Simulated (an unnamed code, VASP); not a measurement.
## Hf4WS2 (an interface model) in VASP and in the unnamed code

```xyz
7
Lattice="3.1236 0.0000 0.0000 -1.5618 2.7051 0.0000 0.0000 0.0000 27.4354" Properties=species:S:1:pos:R:3 pbc="T T T"
Hf    0.0000    1.8034    7.0000
Hf    1.5618    0.9017    9.3589
Hf    0.0000    1.8034   11.9244
Hf    1.5618    0.9017   14.3515
S     1.5618    0.9017   16.9509
S     1.5618    0.9017   20.1257
W    -1.5618    2.7051   18.5583
```

The cell was built by a generator and needn't be a form met in nature.

Alike in both runs: functional PBEsol; dispersion D3(BJ); k mesh 8 × 8 × 1; occupations methfessel-paxton of order 1, width 0.1 eV; no spin polarisation.

The unnamed code relaxed the structure, and its values are those at the end. VASP's run is a single point on that final structure, the one shown.

```csv
,VASP,unnamed code
version,VASP 6.6.1,unnamed code
potentials or method,"VASP PAW PBE potentials, release 64 (Hf_pv, S, W_sv)","scalar-relativistic, plane waves, PAW"
plane-wave cutoff (eV),520,420
valence electrons in the cell,66,130
```

|  | VASP | unnamed code | unnamed code less VASP |
| --- | --- | --- | --- |
| gap on the k mesh at the Fermi level (eV) | none | none | - |
| rms of the force components (eV/Å) | 0.019 | 0.008 | -0.0113 |

A gap of «none» marks a metal or a gap that the smearing closes. The functional is the same, so the differences come from potentials, cutoffs and numerics. The two sets of potentials don't hold the same shells in valence. The unnamed code warned: «structure_snapped_to_symmetry».

Caveats: the PAW data sets were made with another functional, which shifts forces and pressure a little (VASP). Spin-orbit coupling is left out, which matters for the levels of Hf, W.

Cost of the runs:

- unnamed code: 20 s of wall time on 2 threads of an Intel Xeon 6975P-C (Granite Rapids), started by `dft run input.yaml --threads 2 --pin off --max-ram 5120MiB --backend cpu --events-out ev --progress --plain --runs-dir out`.

Each time is that of a single run on a shared host, so it is rough. The unnamed code's time covers its whole relaxation, of 4 steps. The unnamed code was a development build. These times show the scale of the cost.
